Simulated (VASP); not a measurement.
Level of theory: PBE GGA, VASP's PBE PAW potentials (set 64) (plane waves; VASP).

The input files of a VASP run:

**KPOINTS**
```
Automatic mesh
0
Gamma
10 10 10
0 0 0
```

**INCAR**
```
SYSTEM = Be2C
PREC = Accurate
ENCUT = 520
EDIFF = 1E-7
NELM = 100
ALGO = Normal
LREAL = .FALSE.
LASPH = .TRUE.
ISMEAR = -5
GGA = PE
LWAVE = .FALSE.
LCHARG = .TRUE.
LORBIT = 11
NEDOS = 601
ISIF = 2
LEFG = .TRUE.
```

### POSCAR
```
Be2C
1
    0.0000000000     2.1645254480     2.1645254480
    2.1645254480     0.0000000000     2.1645254480
    2.1645254480     2.1645254480     0.0000000000
Be C
2 1
Direct
  0.2500000000   0.2500000000   0.2500000000
  0.7500000000   0.7500000000   0.7500000000
  0.0000000000   0.0000000000   0.0000000000
```

POTCAR, in this order: Be C (PBE.64 set). Program: vasp_std.

The resulting files:

OUTCAR:
```
 ion  position               nearest neighbor table
   1  0.250  0.250  0.250-   3 1.87   3 1.87   3 1.87   3 1.87   2 2.16   2 2.16   2 2.16   2 2.16
                             2 2.16   2 2.16
   2  0.750  0.750  0.750-   3 1.87   3 1.87   3 1.87   3 1.87   1 2.16   1 2.16   1 2.16   1 2.16
                             1 2.16   1 2.16
   3  0.000  0.000  0.000-   2 1.87   2 1.87   2 1.87   1 1.87   2 1.87   1 1.87   1 1.87   1 1.87
  LATTYP: Found a face centered cubic cell.
 ALAT       =     4.3290508960
 Subroutine PRICEL returns:
 Original cell was already a primitive cell.
 Subroutine GETGRP returns: Found 48 space group operations
The static configuration has the point symmetry O_h .
The dynamic configuration has the point symmetry O_h .
 Subroutine INISYM returns: Found 48 space group operations
 Subroutine IBZKPT returns following result:
 Found     47 irreducible k-points:

 Following reciprocal coordinates:
            Coordinates               Weight
  0.000000  0.000000  0.000000      1.000000
  0.100000  0.000000  0.000000      8.000000
  0.200000  0.000000  0.000000      8.000000
  0.300000  0.000000  0.000000      8.000000
  0.400000  0.000000  0.000000      8.000000
  0.500000  0.000000  0.000000      4.000000
  0.100000  0.100000  0.000000      6.000000
  0.200000  0.100000  0.000000     24.000000
  0.300000  0.100000  0.000000     24.000000
  0.400000  0.100000  0.000000     24.000000
  0.500000  0.100000  0.000000     24.000000
 -0.400000  0.100000  0.000000     24.000000
 -0.300000  0.100000  0.000000     24.000000
 -0.200000  0.100000  0.000000     24.000000
 -0.100000  0.100000  0.000000     12.000000
  0.200000  0.200000  0.000000      6.000000
  0.300000  0.200000  0.000000     24.000000
  0.400000  0.200000  0.000000     24.000000
  0.500000  0.200000  0.000000     24.000000
 -0.400000  0.200000  0.000000     24.000000
 -0.300000  0.200000  0.000000     24.000000
...
```

**OSZICAR**
```
       N       E                     dE             d eps       ncg     rms          rms(c)
DAV:   1     0.219567438267E+01    0.21957E+01   -0.41046E+03   752   0.918E+02
DAV:   2    -0.182792370793E+02   -0.20475E+02   -0.19901E+02  1216   0.124E+02
DAV:   3    -0.185602365991E+02   -0.28100E+00   -0.28099E+00   904   0.149E+01
DAV:   4    -0.185612160179E+02   -0.97942E-03   -0.97942E-03  1216   0.908E-01
DAV:   5    -0.185612168725E+02   -0.85459E-06   -0.85459E-06   904   0.166E-02    0.535E+00
DAV:   6    -0.175207658382E+02    0.10405E+01   -0.41511E+00   792   0.115E+01    0.215E+00
DAV:   7    -0.174649297449E+02    0.55836E-01   -0.15324E-01  1080   0.317E+00    0.126E+00
DAV:   8    -0.174556648529E+02    0.92649E-02   -0.10001E-02   792   0.149E+00    0.148E-01
DAV:   9    -0.174557016717E+02   -0.36819E-04   -0.54980E-05  1264   0.714E-02    0.115E-01
DAV:  10    -0.174557465444E+02   -0.44873E-04   -0.13395E-04   840   0.102E-01    0.117E-02
DAV:  11    -0.174557430867E+02    0.34577E-05   -0.36576E-05   864   0.342E-02    0.299E-03
DAV:  12    -0.174557428893E+02    0.19735E-06   -0.13281E-06   896   0.991E-03    0.120E-03
DAV:  13    -0.174557428969E+02   -0.75324E-08   -0.74757E-08   544   0.239E-03
   1 F= -.17455743E+02 E0= -.17455743E+02  d E =0.000000E+00
```

**OUTCAR**
```
------------------------ aborting loop because EDIFF is reached ----------------------------------------
  FORCE on cell =-STRESS in cart. coord.  units (eV):
  Direction    XX          YY          ZZ          XY          YZ          ZX
  --------------------------------------------------------------------------------------
  Total        0.0386690      0.0386690      0.0386690      0.0000000      0.0000000     -0.0000000
  in kB        3.0546096      3.0546096      3.0546096      0.0000000      0.0000000     -0.0000000
  external PRESSURE =       3.0546096 kB  Pullay stress =       0.0000000 kB
  volume of cell :       20.28
      direct lattice vectors                 reciprocal lattice vectors
     0.000000000  2.164525448  2.164525448    -0.230997515  0.230997515  0.230997515
     2.164525448  0.000000000  2.164525448     0.230997515 -0.230997515  0.230997515
     2.164525448  2.164525448  0.000000000     0.230997515  0.230997515 -0.230997515
  FREE ENERGIE OF THE ION-ELECTRON SYSTEM (eV)
  ---------------------------------------------------
  free  energy   TOTEN  =       -17.4557428969 eV

  energy  without entropy=      -17.4557428969  energy(sigma->0) =      -17.45574290

 total charge

# of ion       s       p       d       tot
------------------------------------------
    1        0.427   0.839   0.000   1.266
    2        0.427   0.839   0.000   1.266
    3        0.805   1.696   0.000   2.501
--------------------------------------------------
tot          1.659   3.375   0.000   5.034
```
(Selected blocks of OUTCAR.)

The compound is Be2C in the antifluorite structure. It was relaxed first.
